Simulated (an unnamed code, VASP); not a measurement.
**Cross-check of Ca6SiGe11 (CaGe1.8Si0.2, trigonal rhombohedral tr6) between VASP and the unnamed code**

Aim: how closely do two programs agree when they are given the same cell, functional and k mesh? The cell is invented: As first built, before any earlier steps moved the atoms or strained the cell (in the runner's words): 2x2x1 conventional cells of the CaGe2 type (36 atoms: 2 Si, 12 Ca, 22 Ge); Ge/Si share their sites, the best of 600 random draws by like-pair counts in two shells; start lattice of CaGe2; atoms moved at random by 0.02 A. It may not be a known or stable phase. Of the first pair: The structure shown is the start of the unnamed-code relaxation below; VASP solves that cell, so the two are compared at the walk's first step.

Method: plane waves, with VASP 6.6.1 beside it; PBEsol, in the unnamed code.

**1. The structure**

The cell holds 36 atoms: 2 Si, 12 Ca and 22 Ge. Cell: a = 7.951 Å, b = 7.951 Å, c = 15.743 Å, α = 90.0°, β = 90.0°, γ = 120.0°. It derives from CaGe2 (CaGe2 type, space group 166), repeated 2×2×1. As first built, before any earlier steps moved the atoms or strained the cell (in the runner's words): 2x2x1 conventional cells of the CaGe2 type (36 atoms: 2 Si, 12 Ca, 22 Ge); Ge/Si share their sites, the best of 600 random draws by like-pair counts in two shells; start lattice of CaGe2; atoms moved at random by 0.02 A.

**2. The unnamed code: relaxation, PBEsol**

The unnamed code runs on its default PAW (the set named soft_2) files.

The two programs are compared at the cell with which this relaxation starts, whose forces are those of its first step.

The input, input.yaml:

```yaml
crystal:
  lattice:
    - [7.95075, 0.0, 0.0]
    - [-3.97537, 6.88555, 0.0]
    - [0.0, 0.0, 15.74283]
  atoms:
    - { symbol: Si, position: [0.16847, 0.33603, 0.86785] }
    - { symbol: Si, position: [0.32912, 0.66502, 0.13304] }
    - { symbol: Ca, position: [0.0004, 0.99926, 0.99989] }
    - { symbol: Ca, position: [0.33445, 0.15878, 0.33165] }
    - { symbol: Ca, position: [0.17035, 0.33523, 0.66718] }
    - { symbol: Ca, position: [0.99919, 0.50266, 0.99895] }
    - { symbol: Ca, position: [0.33042, 0.66392, 0.33403] }
    - { symbol: Ca, position: [0.16423, 0.8349, 0.66591] }
    - { symbol: Ca, position: [0.50092, 0.99857, 0.00209] }
    - { symbol: Ca, position: [0.83227, 0.16623, 0.33259] }
    - { symbol: Ca, position: [0.66495, 0.33304, 0.66682] }
    - { symbol: Ca, position: [0.49467, 0.49774, 8.0e-05] }
    - { symbol: Ca, position: [0.83112, 0.66641, 0.33435] }
    - { symbol: Ca, position: [0.67062, 0.83686, 0.66735] }
    - { symbol: Ge, position: [0.33436, 0.16178, 0.131] }
    - { symbol: Ge, position: [0.99649, 0.99814, 0.20238] }
    - { symbol: Ge, position: [0.16341, 0.32746, 0.46757] }
    - { symbol: Ge, position: [0.33556, 0.16676, 0.53414] }
    - { symbol: Ge, position: [0.99577, 0.99658, 0.79695] }
    - { symbol: Ge, position: [0.9993, 0.49529, 0.20222] }
    - { symbol: Ge, position: [0.1696, 0.83301, 0.4667] }
    - { symbol: Ge, position: [0.33501, 0.66659, 0.53474] }
    - { symbol: Ge, position: [0.00698, 0.50528, 0.79688] }
    - { symbol: Ge, position: [0.1646, 0.8286, 0.86762] }
    - { symbol: Ge, position: [0.83682, 0.16725, 0.13092] }
    - { symbol: Ge, position: [0.503, 0.00207, 0.20228] }
    - { symbol: Ge, position: [0.66955, 0.33413, 0.46552] }
    - { symbol: Ge, position: [0.83561, 0.1686, 0.53798] }
    - { symbol: Ge, position: [0.49581, 0.99716, 0.79729] }
    - { symbol: Ge, position: [0.66035, 0.33026, 0.86654] }
    - { symbol: Ge, position: [0.83638, 0.66926, 0.12994] }
    - { symbol: Ge, position: [0.49732, 0.49573, 0.20039] }
    - { symbol: Ge, position: [0.66635, 0.83219, 0.46473] }
    - { symbol: Ge, position: [0.83712, 0.66767, 0.53367] }
    - { symbol: Ge, position: [0.49517, 0.49521, 0.79818] }
    - { symbol: Ge, position: [0.67116, 0.83614, 0.86764] }
kpoints:
  mp_grid: { grid: [3, 3, 2] }
hamiltonian:
  xc: pbesol
scf:
  occupations: { method: methfessel_paxton, width: 0.15 }
output:
  forces: true
  stress: true
relax:
  f_tol: 0.02
  max_steps: 45
  cell: { stress_tol: 0.1 }
```

Launch:

```bash
> dft run input.yaml --threads 4 --pin off --max-ram 15360MiB --backend cpu --events-out ev --progress --plain --runs-dir out
```

Numbers of over 12 decimals in the logs are rounded to 6 here.

The log of the run:

```text
The last accepted step is kept in <dir> (removed where the run ends without a failure and the disk answers)
Engine: dft, aarch64-unknown-linux-gnu
Pseudopotentials: kind: paw
Pseudopotential: Si, paw, valence charge 4, recommended cutoff 420 eV (normal), Si.paw
Pseudopotential: Ca, paw, valence charge 10, recommended cutoff 420 eV (normal), Ca.paw
Pseudopotential: Ge, paw, valence charge 14, recommended cutoff 420 eV (normal), Ge.paw
Functional definition: PBEsol
  exchange = pbesol_x
  correlation = pbesol_c
Crystal: 36 atoms, lattice volume = 861.846 Å³
Basis set: ecut = 420 eV, 16847 PW (Γ), exchange–correlation on 108×108×216 points (8 copies of the dense FFT grid, shifted against one another)
Bands: 262, of which v1, the nominal top of the filled ones, is band 218 counted from 1 (217 counted from 0)
Symmetry: 1 space group operations
Space group: P1 (ITA 1), of the structure as read, at distance tolerance 9.5e-5 Å
k-points: 10 of 18 (time reversal used)
Non-local potential: Si, projectors of the file, l = 0: 2, l = 1: 2, l = 2: 2
Non-local potential: Ca, projectors of the file, l = 0: 3, l = 1: 2, l = 2: 2
Non-local potential: Ge, projectors of the file, l = 0: 2, l = 1: 2, l = 2: 3, l = 3: 1
PAW form: soft (Blöchl's): semilocal exchange-correlation on the pseudo side does not see the compensation charge
PAW frozen core: Si, regenerated for the run's functional, and the local potential with it (the file was generated under x = pbe(κ = 0.804, μ = 0.219515), c = pbe(β = 0.066725))
PAW frozen core: Ca, regenerated for the run's functional, and the local potential with it (the file was generated under x = pbe(κ = 0.804, μ = 0.219515), c = pbe(β = 0.066725))
PAW frozen core: Ge, regenerated for the run's functional, and the local potential with it (the file was generated under x = pbe(κ = 0.804, μ = 0.219515), c = pbe(β = 0.066725))
PAW one-centre angular grid: Si, 110 points (default); XC on 64 Gauss nodes
PAW one-centre angular grid: Ca, 110 points (default); XC on 64 Gauss nodes
PAW one-centre angular grid: Ge, 590 points (default); XC on 64 Gauss nodes
Initial density: superposition of atomic densities (neutral atoms: chi_scale 0, normalization atom), corrected by the library's trained network
Initial wavefunctions: pseudopotential atomic-orbital guess
Functional: x = pbesol(κ = 0.804, μ = 0.123457), c = pbesol(β = 0.046)
SCF iter   1: F=—  HF=-116362.460657 eV  |F-HF|=—  |Δ(HF+E_count)|=         —  Δρ=2.52e-3  dr2=5.87e-2  ethr=1.77e-3  ⟨swp⟩=10.5  Hψ=11444  notcnv=0
preconditioner: auto → Kerker (q_TF=auto, 2.435 Å⁻¹)  [metal: Δε(μ)=0.026 eV  Ē_g=20.360 eV  σ=0.150 eV  W_gap=0.14  n_scr=198 (ndim 8)  ℏωp=25.7 eV  f_vac=0.000  D(μ)=8.31/eV (n_scr^D=36)]
SCF iter   2: F=—  HF=-116362.453779 eV  |F-HF|=—  |Δ(HF+E_count)|=   6.88e-3  S|Δr|=    0.00e0  Δρ=1.18e-3  dr2=1.90e-2  ethr=1.35e-5  ⟨swp⟩=3.0  Hψ=5628  notcnv=0
SCF iter   3: F=—  HF=-116362.452040 eV  |F-HF|=—  |Δ(HF+E_count)|=   1.74e-3  S|Δr|=    0.00e0  Δρ=4.64e-4  dr2=4.67e-3  ethr=4.36e-6  ⟨swp⟩=2.0  Hψ=2682  notcnv=0
SCF iter   4: F=—  HF=-116362.451592 eV  |F-HF|=—  |Δ(HF+E_count)|=   4.48e-4  S|Δr|=    0.00e0  Δρ=1.85e-4  dr2=1.08e-3  ethr=1.07e-6  ⟨swp⟩=3.0  Hψ=4956  notcnv=0
SCF iter   5: F=—  HF=-116362.451463 eV  |F-HF|=—  |Δ(HF+E_count)|=   1.29e-4  S|Δr|=    0.00e0  Δρ=7.32e-5  dr2=1.53e-4  ethr=2.47e-7  ⟨swp⟩=2.0  Hψ=2776  notcnv=0
SCF iter   6: F=—  HF=-116362.451437 eV  |F-HF|=—  |Δ(HF+E_count)|=   2.64e-5  S|Δr|=    0.00e0  Δρ=2.23e-5  dr2=3.20e-5  ethr=3.50e-8  ⟨swp⟩=3.0  Hψ=4948  notcnv=0
SCF iter   7: F=—  HF=-116362.451899 eV  |F-HF|=—  |Δ(HF+E_count)|=   4.63e-4  S|Δr|=    0.00e0  Δρ=8.84e-6  dr2=9.94e-6  ethr=7.34e-9  ⟨swp⟩=2.0  Hψ=2764  notcnv=0
SCF iter   8: F=—  HF=-116362.451899 eV  |F-HF|=—  |Δ(HF+E_count)|=   3.53e-7  S|Δr|=    0.00e0  Δρ=8.65e-6  dr2=3.60e-6  ethr=2.28e-9  ⟨swp⟩=2.0  Hψ=4366  notcnv=0
SCF iter   9: F=—  HF=-116362.451898 eV  |F-HF|=—  |Δ(HF+E_count)|=   8.43e-7  S|Δr|=    0.00e0  Δρ=4.81e-6  dr2=1.43e-6  ethr=8.26e-10  ⟨swp⟩=2.0  Hψ=4368  notcnv=0
SCF iter  10: F=—  HF=-116362.451898 eV  |F-HF|=—  |Δ(HF+E_count)|=   1.88e-7  S|Δr|=    0.00e0  Δρ=1.73e-6  dr2=1.75e-7  ethr=3.28e-10  ⟨swp⟩=2.0  Hψ=2739  notcnv=0
SCF iter  11: F=-116362.451898 eV  HF=-116362.451898 eV  |F-HF|=1.01e-8  |Δ(HF+E_count)|=   2.03e-8  S|Δr|=    0.00e0  Δρ=7.03e-7  dr2=1.58e-8  ethr=2.29e-11  ⟨swp⟩=3.9  Hψ=5884  notcnv=0
SCF 1 converged in 11 iterations: F = -116362.451898 eV  dr2 = 1.58e-8
  greatest PAW one-centre occupation: 0.998 electrons in one spin orbital (limit 2), on the Ge atom at site 24 (counted from 0), in its partial waves of l = 2
[...]
SCF iter   3: F=—  HF=-116362.746022 eV  |F-HF|=—  |Δ(HF+E_count)|=   1.13e-7  S|Δr|=    0.00e0  Δρ=4.94e-6  dr2=4.26e-7  ethr=2.07e-10  ⟨swp⟩=1.0  Hψ=2620  notcnv=0
SCF iter   4: F=—  HF=-116362.746022 eV  |F-HF|=—  |Δ(HF+E_count)|=   4.62e-8  S|Δr|=    0.00e0  Δρ=9.98e-7  dr2=1.57e-7  ethr=9.76e-11  ⟨swp⟩=1.1  Hψ=2621  notcnv=0
SCF iter   5: F=—  HF=-116362.746022 eV  |F-HF|=—  |Δ(HF+E_count)|=   1.23e-8  S|Δr|=    0.00e0  Δρ=5.34e-7  dr2=3.73e-8  ethr=3.60e-11  ⟨swp⟩=2.0  Hψ=2825  notcnv=0
[...]
Stability not checked: this state was not tested for a lower state beside it, because cold or Methfessel-Paxton smearing, or corrected tetrahedra, fill the levels in a way that the test cannot read (fill_not_monotonic; see scf.lower_state_search)
Free energy (F): -116362.746022 eV
Harris-Foulkes:  -116362.746022 eV  (|F-HF|=2.91e-10)
Internal energy: -116362.757937 eV  (E = F + TS)
E sigma→0 (E₀):  -116362.749001 eV
Entropy (-TS):   0.011915 eV (0.331 meV/atom)
Fermi energy:    8.764976 eV
Step filling:    the computed levels leave a gap of 0.0013 eV = 0.0 smearing widths at the electron count; against every level under it full and every level over it empty, smearing changes F+E_penalty+E_count by -9.263 meV and its σ→0 estimate by -12.242 meV
--- Per-component energies (eV) ---
  E_band       = -4701.859887
  E_kinetic    = 5885.871256
  E_local      = -65238.368744  (includes V_loc(G=0)·N_el)
  E_nonlocal   = 10058.672801
  E_hartree    = 27912.557406
  E_xc         = -3399.043572
  E_vxc        = -3575.233276  (∫ρ·V_xc dr)
  E_paw        = -54569.426082  (= ΣΔE_a)
  E_vpaw       = -7657.922909  (= ΣTr[D̂ρ^β])
  E_aug_tail   = 0.005987  (compensation charges beyond the density's cutoff)
  E_ewald      = -37034.710239
  E_core_change = 21.683250  (= ΣΔE_core)
  E_smearing   = 0.011915  (= −TS)
  E_closure    = -0.000000  (closes the sum)
  Σ components = -116362.746022   (vs F -116362.746022, Δ=0.00e0)
--- Forces (eV/Å), atoms counted from 1 ---
  atom   1  Si    -0.00009393    -0.00661657    -0.01363845
  atom   2  Si     0.00004680     0.00603966     0.01324007
  atom   3  Ca     0.00004479     0.00318340    -0.00269847
  atom   4  Ca    -0.00014529    -0.00014098    -0.00042964
  atom   5  Ca    -0.00017219    -0.00099643     0.00672965
  atom   6  Ca     0.00790376    -0.00011724     0.00002834
  atom   7  Ca     0.00042309     0.00055253    -0.00698999
  atom   8  Ca     0.00034905     0.00010024     0.00143287
  atom   9  Ca     0.00034889    -0.00336690     0.00196052
  atom  10  Ca     0.00035956    -0.00011713    -0.00100933
  atom  11  Ca     0.00006899    -0.00020602     0.00204587
  atom  12  Ca    -0.00736671    -0.00018572    -0.00029578
  atom  13  Ca    -0.00010765     0.00041997    -0.00199267
  atom  14  Ca    -0.00030655     0.00062805     0.00115203
  atom  15  Ge     0.00069010     0.00153665    -0.00020767
  atom  16  Ge     0.00019101     0.00070387     0.00004344
  atom  17  Ge     0.00110563     0.00090295    -0.00156665
  atom  18  Ge     0.00014304    -0.00064377     0.00243929
  atom  19  Ge    -0.00069818     0.00287631    -0.00242849
  atom  20  Ge     0.00165551     0.00058484     0.00233722
  atom  21  Ge    -0.00162110    -0.00041981    -0.00264618
  atom  22  Ge    -0.00053951     0.00105734     0.00112672
  atom  23  Ge     0.00187274    -0.00055521    -0.00272806
  atom  24  Ge    -0.00022048     0.00004442    -0.00087320
[...]
atom  29  Ge     0.00052741    -0.00011702    -0.00070257
  atom  30  Ge    -0.00031366     0.00073077     0.00099701
  atom  31  Ge    -0.00039671    -0.00023988    -0.00014564
  atom  32  Ge    -0.00177818     0.00106999     0.00348937
  atom  33  Ge     0.00094327     0.00014745    -0.00185369
  atom  34  Ge    -0.00046310    -0.00129645    -0.00000071
  atom  35  Ge    -0.00154144    -0.00111342    -0.00261599
  atom  36  Ge     0.00022263    -0.00077130     0.00002727
  max |Σ_I F_I| component: 4.06e-7 eV/Å
--- Stress (GPa, compression-positive) ---
        0.008761      -0.000441       0.000945
       -0.000441       0.012737       0.004297
        0.000945       0.004297       0.022956
  P = ⅓ Tr σ = 0.0148 GPa (0.148 kbar)
--- Relaxed structure (4 steps of the walk, 4 accepted, 1 SCFs on fresh bases) ---
  F+E_penalty+E_count = -116362.74602170 eV   max|allowed force component| = 1.364e-2 eV/Å   (the final SCF, on the basis selected at the relaxed cell)
  cell:  # Å, volume = 837.9560 Å³
    - [7.877600, 6.129004059364656e-5, -0.000106403]
    - [-3.938742, 6.821624, -0.000537573]
    - [-0.000210682, -0.00135072, 15.593282]
  atoms:
    - { symbol: Si, position: [0.166831, 0.332986, 0.865961] }
    - { symbol: Si, position: [0.333040, 0.665389, 0.133884] }
    - { symbol: Ca, position: [0.000921741, 1.001182, 0.999359] }
    - { symbol: Ca, position: [0.333628, 0.165983, 0.332840] }
    - { symbol: Ca, position: [0.166629, 0.332613, 0.665786] }
    - { symbol: Ca, position: [1.002632, 0.499172, 0.999917] }
    - { symbol: Ca, position: [0.333166, 0.665666, 0.334056] }
    - { symbol: Ca, position: [0.166224, 0.832359, 0.666980] }
    - { symbol: Ca, position: [0.498902, 0.997157, 0.000487277] }
    - { symbol: Ca, position: [0.832982, 0.165967, 0.332849] }
    - { symbol: Ca, position: [0.666790, 0.332953, 0.666990] }
    - { symbol: Ca, position: [0.497181, 0.499167, -7.775850547800614e-5] }
    - { symbol: Ca, position: [0.833056, 0.665412, 0.332843] }
    - { symbol: Ca, position: [0.666808, 0.832314, 0.666991] }
    - { symbol: Ge, position: [0.332415, 0.165396, 0.130949] }
    - { symbol: Ge, position: [0.999696, 0.998770, 0.202096] }
    - { symbol: Ge, position: [0.166275, 0.332055, 0.464401] }
    - { symbol: Ge, position: [0.333531, 0.165795, 0.535407] }
    - { symbol: Ge, position: [1.002180, 1.003627, 0.798483] }
    - { symbol: Ge, position: [1.003924, 0.501421, 0.201297] }
    - { symbol: Ge, position: [0.166466, 0.832640, 0.464426] }
    - { symbol: Ge, position: [0.333387, 0.666050, 0.535442] }
    - { symbol: Ge, position: [0.00164104, 0.496917, 0.798543] }
    - { symbol: Ge, position: [0.167350, 0.832833, 0.868906] }
    - { symbol: Ge, position: [0.833714, 0.165505, 0.130935] }
    - { symbol: Ge, position: [0.497755, -0.00525126, 0.201361] }
    - { symbol: Ge, position: [0.666648, 0.332642, 0.464237] }
    - { symbol: Ge, position: [0.832785, 0.165669, 0.535427] }
    - { symbol: Ge, position: [0.500060, 0.999502, 0.797748] }
    - { symbol: Ge, position: [0.666194, 0.331744, 0.869509] }
    - { symbol: Ge, position: [0.833606, 0.666542, 0.130317] }
    - { symbol: Ge, position: [0.498152, 0.501356, 0.201280] }
    - { symbol: Ge, position: [0.666870, 0.832550, 0.464415] }
    - { symbol: Ge, position: [0.833319, 0.665858, 0.535573] }
    - { symbol: Ge, position: [0.495945, 0.496964, 0.798549] }
    - { symbol: Ge, position: [0.666195, 0.832904, 0.868893] }
[key lines of the parts left out:]
SCF converged after 8 iterations
```

Wall time 8.2 min (4 threads of Arm Neoverse V1, shared host); peak memory 4.6 GiB.

(Part 1 of 2 ends here.)

[Lines on the potential files, build, host, timing and source positions are cut from VASP's logs without a mark.]

[Logs are printed without paths, hosts, clocks, repeated set-up lines and the standing remarks that a program may print on its own settings, such as how far it seeks lower states.]

[Hosts, paths, dates, database ids (printed as entryN), source tags and the programs' standing remarks are cut or masked in the printed files.]

[VASP runs that did not converge can be left out without a line of their own.]
